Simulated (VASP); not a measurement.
# MgBe3 (Pm-3m) in VASP: further runs

One crystal, MgBe3, is run at these levels: PBEsol; tasks: single point, relaxation of cell and atoms.

Everything below comes from runs of VASP 6.6.1. Logs are shortened: lines on timing, memory, paths and dates and some standing lists are left out, and cuts for length are marked.

## (1) The crystal as given

It takes space group Pm-3m (No. 221, cubic). The conventional cell has a = 3.542 Å, b = 3.542 Å, c = 3.542 Å, α = 90.00°, β = 90.00°, γ = 90.00°. Mg (site symmetry m-3m) has 12 Be at 2.50 Å as nearest neighbours. Be (site symmetry 4/mmm) has 4 Mg at 2.50 Å and 8 Be at 2.50 Å as nearest neighbours.

The cell was built by a generator and needn't be a form met in nature.

## (2) Single point, PBEsol

Input file INCAR:

```
SYSTEM = MgBe3
PREC = Accurate
ENCUT = 520
EDIFF = 1E-7
ISMEAR = 1
SIGMA = 0.05
LREAL = .FALSE.
LASPH = .TRUE.
NELM = 100
ALGO = Normal
ISIF = 2
LWAVE = .FALSE.
LCHARG = .FALSE.
GGA = PS
NBANDS = 12
```

Input file KPOINTS:

```
regular mesh
0
G
  6 6 6
  0 0 0
```

Input file POSCAR:

```
MgBe3
1.0
    3.5415073659      0.0000000000      0.0000000000
    0.0000000000      3.5415073659      0.0000000000
    0.0000000000      0.0000000000      3.5415073659
Mg Be
1 3
Direct
    0.0000000000      0.0000000000      0.0000000000
    0.0000000000      0.5000000000      0.5000000000
    0.5000000000      0.0000000000      0.5000000000
    0.5000000000      0.5000000000      0.0000000000
```

Potentials or basis: VASP PAW PBE potentials, release 64 (Mg, Be).

Launch:

```sh
$ cat potpaw_PBE.64/Mg/POTCAR potpaw_PBE.64/Be/POTCAR > POTCAR
$ mpirun -np 1 vasp_std > vasp.out
```

OUTCAR:

```text
SYSTEM = MgBe3
   PREC = Accurate
   ENCUT = 520
   EDIFF = 1E-7
   ISMEAR = 1
   LREAL = .FALSE.
   LASPH = .TRUE.
   NELM = 100
   ISIF = 2
   GGA = PS

 ion  position               nearest neighbor table
   1  0.000  0.000  0.000-   2 2.50   3 2.50   4 2.50   2 2.50   3 2.50   2 2.50   4 2.50   2 2.50
                             3 2.50   4 2.50   3 2.50   4 2.50
   2  0.000  0.500  0.500-   1 2.50   1 2.50   1 2.50   1 2.50
   3  0.500  0.000  0.500-   1 2.50   1 2.50   1 2.50   1 2.50
   4  0.500  0.500  0.000-   1 2.50   1 2.50   1 2.50   1 2.50

  LATTYP: Found a simple cubic cell.
 ALAT       =     3.5415073659

  Lattice vectors:

 A1 = (   3.5415073659,   0.0000000000,   0.0000000000)
 A2 = (   0.0000000000,   3.5415073659,   0.0000000000)
 A3 = (   0.0000000000,   0.0000000000,   3.5415073659)

Analysis of symmetry for initial positions (statically):
=====================================================================
 Subroutine PRICEL returns:
 Original cell was already a primitive cell.

 Routine SETGRP: Setting up the symmetry group for a
 simple cubic supercell.

 Subroutine GETGRP returns: Found 48 space group operations
 (whereof 48 operations were pure point group operations)
 out of a pool of 48 trial point group operations.

The static configuration has the point symmetry O_h .

Analysis of symmetry for dynamics (positions and initial velocities):
=====================================================================
 Subroutine PRICEL returns:
 Original cell was already a primitive cell.

 Routine SETGRP: Setting up the symmetry group for a
 simple cubic supercell.

 Subroutine GETGRP returns: Found 48 space group operations
 (whereof 48 operations were pure point group operations)
 out of a pool of 48 trial point group operations.

The dynamic configuration has the point symmetry O_h .

 Subroutine INISYM returns: Found 48 space group operations
 (whereof 48 operations are pure point group operations),
 and found     1 'primitive' translations

----------------------------------------------------------------------------------------

                                     Primitive cell

  volume of cell :      44.4186

  direct lattice vectors                    reciprocal lattice vectors
     3.541507366  0.000000000  0.000000000     0.282365642  0.000000000  0.000000000
     0.000000000  3.541507366  0.000000000     0.000000000  0.282365642  0.000000000
     0.000000000  0.000000000  3.541507366     0.000000000  0.000000000  0.282365642

  length of vectors
     3.541507366  3.541507366  3.541507366     0.282365642  0.282365642  0.282365642

  position of ions in fractional coordinates (direct lattice)
     0.000000000  0.000000000  0.000000000
     0.000000000  0.500000000  0.500000000
     0.500000000  0.000000000  0.500000000
     0.500000000  0.500000000  0.000000000

  ion indices of the primitive-cell ions
   primitive index   ion index
                 1           1
                 2           2
                 3           3
                 4           4

----------------------------------------------------------------------------------------

 KPOINTS: regular mesh

Automatic generation of k-mesh.
 Grid dimensions read from file:
 generate k-points for:    6    6    6

 Generating k-lattice:

  Cartesian coordinates                     Fractional coordinates (reciprocal lattice)
     0.047060940  0.000000000  0.000000000     0.166666667  0.000000000  0.000000000
     0.000000000  0.047060940  0.000000000     0.000000000  0.166666667  0.000000000
     0.000000000  0.000000000  0.047060940     0.000000000  0.000000000  0.166666667

  Length of vectors
     0.047060940  0.047060940  0.047060940

  Shift w.r.t. Gamma in fractional coordinates (k-lattice)
     0.000000000  0.000000000  0.000000000

 Subroutine IBZKPT returns following result:
 ===========================================

 Found     20 irreducible k-points:

 Following reciprocal coordinates:
            Coordinates               Weight
  0.000000  0.000000  0.000000      1.000000
  0.166667  0.000000  0.000000      6.000000
  0.333333  0.000000  0.000000      6.000000
  0.500000  0.000000  0.000000      3.000000
  0.166667  0.166667  0.000000     12.000000
  0.333333  0.166667  0.000000     24.000000
[... 12 lines left out ...]
  0.500000  0.500000  0.333333      6.000000
  0.500000  0.500000  0.500000      1.000000
   k-points           NKPTS =     20   k-points in BZ     NKDIM =     20   number of bands    NBANDS=     12
   number of dos      NEDOS =    301   number of ions     NIONS =      4
   total plane-waves  NPLWV =  21952
   dimension x,y,z NGX =    28 NGY =   28 NGZ =   28
   dimension x,y,z NGXF=    56 NGYF=   56 NGZF=   56
   ions per type =               1   3
   NGX,Y,Z   is equivalent  to a cutoff of  13.14, 13.14, 13.14 a.u.
   NGXF,Y,Z  is equivalent  to a cutoff of  26.29, 26.29, 26.29 a.u.
 SYSTEM =  MgBe3
   PREC   = accura    normal or accurate (medium, high low for compatibility)
   ISTART =      0    job   : 0-new  1-cont  2-samecut
   ICHARG =      2    charge: 1-file 2-atom 10-const
   ISPIN  =      1    spin polarized calculation?
   LNONCOLLINEAR =      F non collinear calculations
   LSORBIT =      F    spin-orbit coupling
   LASPH  =      T    aspherical Exc in radial PAW
   ENCUT  =  520.0 eV  38.22 Ry    6.18 a.u.   6.58  6.58  6.58*2*pi/ulx,y,z
   NELM   =    100;   NELMIN=  2; NELMDL= -5     # of ELM steps
   EDIFF  = 0.1E-06   stopping-criterion for ELM
   LREAL  =      F    real-space projection
   EDIFFG = 0.1E-05   stopping-criterion for IOM
   NSW    =      0    number of steps for IOM
   IBRION =     -1    ionic relax: 0-MD 1-quasi-New 2-CG
   NFREE  =      0    steps in history (QN), initial steepest desc. (CG)
   ISIF   =      2    stress and relaxation
   ISYM   =      2    0-nonsym 1-usesym 2-fastsym
   POTIM  = 0.5000    time-step for ionic-motion
   TEBEG  =    0.0;   TEEND  =   0.0 temperature during run
   PSTRESS=    0.0 pullay stress
   NELECT =       8.0000    total number of electrons
   NUPDOWN=      -1.0000    fix difference up-down
   EMIN   =  10.00;   EMAX   =-10.00  energy-range for DOS
   EFERMI =   0.00;   METHOD = LEGACY
   ISMEAR =     1;   SIGMA  =   0.05  broadening in eV -4-tet -1-fermi 0-gaus
   EFERMI_NEDOS =   21; number of points for ismear=-14 and -15
   IALGO  =     38    algorithm
   IMIX   =      4    mixing-type and parameters
     AMIX     =   0.40;   BMIX     =  1.00
     AMIX_MAG =   1.60;   BMIX_MAG =  1.00
  volume/ion in A,a.u.               =      11.10        74.94
  Fermi-wavevector in a.u.,A,eV,Ry     =   0.924521  1.747091 11.629426  0.854739
  Thomas-Fermi vector in A             =   2.050276
   LORBIT       =      0    0 simple, 1 ext, 2 COOP (PROOUT), +10 PAW based schemes
   GGA     = PS    functional components
   LHFCALC =     F    Hartree Fock is set to
   AEXX    =    0.0000 exact exchange contribution
   IVDW    =     0    specifies the selected vdW correction
   LEPSILON=     F    determine dielectric tensor
   LRPA    =     F    only Hartree local field effects (RPA)
 non-spin polarized calculation
 Methfessel and Paxton  Order N= 1 SIGMA  =   0.05
  energy-cutoff  :      520.00
  volume of cell :       44.42
 maximum number of plane-waves:      1222
 NGX is ok and might be reduce to    28
   NGX = 13   NGY = 13   NGZ = 13

 number of electron       8.0000000 magnetization

 Free energy of the ion-electron system (eV)
  ---------------------------------------------------
  ext. energy  EPLUGINS =         0.00000000
  ---------------------------------------------------
  free energy    TOTEN  =       -11.93965405 eV

  energy without entropy =      -11.94023595  energy(sigma->0) =      -11.93984802

 E-fermi :   5.2194     XC(G=0):  -9.9567

 val. band max:        5.1700427891   @ k =   0.5000   0.5000   0.3333
 cond. band min:       5.2205682609   @ k =   0.5000   0.5000   0.3333
 fundamental gap:      0.0505254719
 Fermi energy:         5.2194267565

 k-point     1 :       0.0000    0.0000    0.0000
  band No.  band energies     occupation
      1      -4.4944      2.00000
      2       3.8564      2.00000
      3       3.8564      2.00000
      4       3.8564      2.00000
      5       7.1735      0.00000
      6       7.1735      0.00000
      7       9.4782      0.00000
      8      12.3681      0.00000
      9      12.3681      0.00000
     10      12.3681      0.00000
     11      15.1941      0.00000
     12      15.1941      0.00000

 k-point     2 :       0.1667    0.0000    0.0000
  band No.  band energies     occupation
      1      -4.2142      2.00000
      2       2.1920      2.00000
      3       4.1456      2.00000
      4       4.1456      2.00000
      5       7.1824      0.00000
      6       8.2095      0.00000
      7      10.8145      0.00000
      8      11.0814      0.00000
      9      11.0814      0.00000
     10      12.1446      0.00000
     11      14.5161      0.00000
     12      14.5161      0.00000

 k-point     3 :       0.3333    0.0000    0.0000
  band No.  band energies     occupation
      1      -3.3773      2.00000
      2      -0.0992      2.00000
      3       4.9838      2.00000
      4       4.9838      2.00000
      5       7.2009      0.00000
      6       8.8048      0.00000
      7       8.8048      0.00000
      8       8.8458      0.00000
      9      11.7492      0.00000
     10      13.8552      0.00000
     11      14.6199      0.00000
     12      14.7870      0.00000
[... 226 lines left out ...]
 k-point    19 :       0.5000    0.5000    0.3333
  band No.  band energies     occupation
      1       0.9795      2.00000
      2       1.3664      2.00000
      3       1.3664      2.00000
      4       1.4398      2.00000
      5       5.1700      2.04760
      6       5.1700      2.04760
      7       5.2206      0.96137
      8       7.7472      0.00000
      9      16.6470      0.00000
     10      16.6470      0.00000
     11      16.8121      0.00000
     12      17.3779      0.00000

 k-point    20 :       0.5000    0.5000    0.5000
  band No.  band energies     occupation
      1       1.4888      2.00000
      2       1.8694      2.00000
      3       1.8694      2.00000
      4       1.8694      2.00000
      5       4.1984      2.00000
      6       4.1984      2.00000
      7       4.1984      2.00000
      8       6.7230      0.00000
      9      17.6386      0.00000
     10      17.6386      0.00000
     11      17.6386      0.00000
     12      18.0519      0.00000

------------------------ aborting loop because EDIFF is reached ----------------------------------------

  FORCE on cell =-STRESS in cart. coord.  units (eV):
  Direction    XX          YY          ZZ          XY          YZ          ZX
  --------------------------------------------------------------------------------------
  -------------------------------------------------------------------------------------
  Total        0.4469513      0.4469513      0.4469513      0.0000000      0.0000000     -0.0000000
  in kB       16.1215314     16.1215314     16.1215314      0.0000000      0.0000000     -0.0000000
  external PRESSURE =      16.1215314 kB  Pullay stress =       0.0000000 kB

 VOLUME and BASIS-vectors are now :
 -----------------------------------------------------------------------------
  energy-cutoff  :      520.00
  volume of cell :       44.42
      direct lattice vectors                 reciprocal lattice vectors
     3.541507366  0.000000000  0.000000000     0.282365642  0.000000000  0.000000000
     0.000000000  3.541507366  0.000000000     0.000000000  0.282365642  0.000000000
     0.000000000  0.000000000  3.541507366     0.000000000  0.000000000  0.282365642

 POSITION                                       TOTAL-FORCE (eV/Angst)
 -----------------------------------------------------------------------------------
      0.00000      0.00000      0.00000         0.000000      0.000000      0.000000
      0.00000      1.77075      1.77075         0.000000      0.000000      0.000000
      1.77075      0.00000      1.77075         0.000000      0.000000      0.000000
      1.77075      1.77075      0.00000         0.000000      0.000000      0.000000
 -----------------------------------------------------------------------------------
    total drift:                                0.000000      0.000000      0.000000

  FREE ENERGIE OF THE ION-ELECTRON SYSTEM (eV)
  ---------------------------------------------------
  free  energy   TOTEN  =       -11.9396540546 eV

  energy  without entropy=      -11.9402359469  energy(sigma->0) =      -11.93984802
```

Wall time 8 s (1 thread of Intel Xeon Platinum 8488C (Sapphire Rapids), shared host); peak memory 0.15 GiB.

What came out:

```
Free energy            : -11.9397 eV
Pressure               : 1.6 GPa
Band gap on the k mesh : none (metal or under the smearing width)
```

Levels at points of the mesh, in eV from the Fermi level:
| k point | band 2 | band 3 | band 4 | band 5 | band 6 | band 7 |
| --- | --- | --- | --- | --- | --- | --- |
| (0.00, 0.00, 0.00) | -1.36 | -1.36 | -1.36 | 1.95 | 1.95 | 4.26 |
| (0.50, 0.00, 0.00) | -7.21 | 0.67 | 0.67 | 1.99 | 2.14 | 2.14 |
| (0.50, 0.50, 0.00) | -4.67 | -4.67 | -4.66 | 3.20 | 3.20 | 3.83 |
| (0.50, 0.50, 0.50) | -3.35 | -3.35 | -3.35 | -1.02 | -1.02 | -1.02 |

Caveat: the PAW data sets were made with another functional, which shifts forces and pressure a little.

(Part 1 of 2 ends here.)
